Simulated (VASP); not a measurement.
A convergence study with VASP on CuZn (CsCl type): a few settings are varied, all else stays as given below, so the limit is that of these other settings. The cell's lengths are 1 % over those of the tabulated start and one atom is moved, so it is off equilibrium.

```yaml
crystal:
  lattice:
    - [2.97950, 0.00000, 0.00000]
    - [0.00000, 2.97950, 0.00000]
    - [0.00000, 0.00000, 2.97950]
  atoms:
    - { symbol: Zn, position: [0.50000, 0.50000, 0.50000] }
    - { symbol: Cu, position: [0.02034, 0.00000, 0.00000] }
```

The numbers are results of PBE GGA, VASP's PBE PAW potentials (set 64) (plane waves; VASP), not measurements. The last row used: 550 eV cut-off, 10×10×10 Γ-centred mesh, first-order Methfessel-Paxton smearing of 0.10 eV, potentials Zn Cu.

```json
[
 {"setting": "ALGO = Normal, EDIFF = 1E-2", "E (eV/atom)": "-2.4995", "pressure (GPa)": "1.42", "largest force (eV/Å)": "0.254", "electronic steps": "9"},
 {"setting": "ALGO = Normal, EDIFF = 1E-3", "E (eV/atom)": "-2.4996", "pressure (GPa)": "-3.20", "largest force (eV/Å)": "0.256", "electronic steps": "10"},
 {"setting": "ALGO = Normal, EDIFF = 1E-4", "E (eV/atom)": "-2.4996", "pressure (GPa)": "-2.37", "largest force (eV/Å)": "0.256", "electronic steps": "10"},
 {"setting": "ALGO = Normal, EDIFF = 1E-5", "E (eV/atom)": "-2.4996", "pressure (GPa)": "-1.45", "largest force (eV/Å)": "0.256", "electronic steps": "11"},
 {"setting": "ALGO = Normal, EDIFF = 1E-6", "E (eV/atom)": "-2.4996", "pressure (GPa)": "-1.14", "largest force (eV/Å)": "0.256", "electronic steps": "12"},
 {"setting": "ALGO = Normal, EDIFF = 1E-7", "E (eV/atom)": "-2.4996", "pressure (GPa)": "-0.99", "largest force (eV/Å)": "0.256", "electronic steps": "14"},
 {"setting": "ALGO = Normal, EDIFF = 1E-8", "E (eV/atom)": "-2.4996", "pressure (GPa)": "-0.99", "largest force (eV/Å)": "0.256", "electronic steps": "15"},
 {"setting": "ALGO = Normal, EDIFF = 1E-9", "E (eV/atom)": "-2.4996", "pressure (GPa)": "-1.00", "largest force (eV/Å)": "0.256", "electronic steps": "15"},
 {"setting": "ALGO = Fast, EDIFF = 1E-2", "E (eV/atom)": "-2.5016", "pressure (GPa)": "26.30", "largest force (eV/Å)": "0.236", "electronic steps": "8"},
 {"setting": "ALGO = Fast, EDIFF = 1E-3", "E (eV/atom)": "-2.4995", "pressure (GPa)": "5.27", "largest force (eV/Å)": "0.252", "electronic steps": "10"},
 {"setting": "ALGO = Fast, EDIFF = 1E-4", "E (eV/atom)": "-2.4996", "pressure (GPa)": "3.00", "largest force (eV/Å)": "0.258", "electronic steps": "12"},
 {"setting": "ALGO = Fast, EDIFF = 1E-5", "E (eV/atom)": "-2.4996", "pressure (GPa)": "-0.61", "largest force (eV/Å)": "0.257", "electronic steps": "14"},
 {"setting": "ALGO = Fast, EDIFF = 1E-6", "E (eV/atom)": "-2.4996", "pressure (GPa)": "-0.95", "largest force (eV/Å)": "0.256", "electronic steps": "16"},
 {"setting": "ALGO = Fast, EDIFF = 1E-7", "E (eV/atom)": "-2.4996", "pressure (GPa)": "-1.00", "largest force (eV/Å)": "0.256", "electronic steps": "17"},
 {"setting": "ALGO = Fast, EDIFF = 1E-8", "E (eV/atom)": "-2.4996", "pressure (GPa)": "-1.00", "largest force (eV/Å)": "0.256", "electronic steps": "19"},
 {"setting": "ALGO = Fast, EDIFF = 1E-9", "E (eV/atom)": "-2.4996", "pressure (GPa)": "-1.00", "largest force (eV/Å)": "0.256", "electronic steps": "22"},
 {"setting": "ALGO = All, EDIFF = 1E-2", "E (eV/atom)": "-2.4989", "pressure (GPa)": "1.88", "largest force (eV/Å)": "0.264", "electronic steps": "12"},
 {"setting": "ALGO = All, EDIFF = 1E-3", "E (eV/atom)": "-2.4995", "pressure (GPa)": "-0.39", "largest force (eV/Å)": "0.258", "electronic steps": "14"},
 {"setting": "ALGO = All, EDIFF = 1E-4", "E (eV/atom)": "-2.4996", "pressure (GPa)": "-0.74", "largest force (eV/Å)": "0.257", "electronic steps": "16"},
 {"setting": "ALGO = All, EDIFF = 1E-5", "E (eV/atom)": "-2.4996", "pressure (GPa)": "-1.06", "largest force (eV/Å)": "0.256", "electronic steps": "17"},
 {"setting": "ALGO = All, EDIFF = 1E-6", "E (eV/atom)": "-2.4996", "pressure (GPa)": "-1.03", "largest force (eV/Å)": "0.256", "electronic steps": "19"},
 {"setting": "ALGO = All, EDIFF = 1E-7", "E (eV/atom)": "-2.4996", "pressure (GPa)": "-1.00", "largest force (eV/Å)": "0.256", "electronic steps": "21"},
 {"setting": "ALGO = All, EDIFF = 1E-8", "E (eV/atom)": "-2.4996", "pressure (GPa)": "-1.00", "largest force (eV/Å)": "0.256", "electronic steps": "22"},
 {"setting": "ALGO = All, EDIFF = 1E-9", "E (eV/atom)": "-2.4996", "pressure (GPa)": "-1.00", "largest force (eV/Å)": "0.256", "electronic steps": "26"}
]
```

Left out are rungs that failed or repeat a setting and relaxations that didn't move; long series are thinned to 24 rows.

The compound is CuZn in the CsCl type structure. The cell was not relaxed at this level, it is distorted from the ideal structure. The electron count is odd and the run is not spin-polarised, which forces a metal.
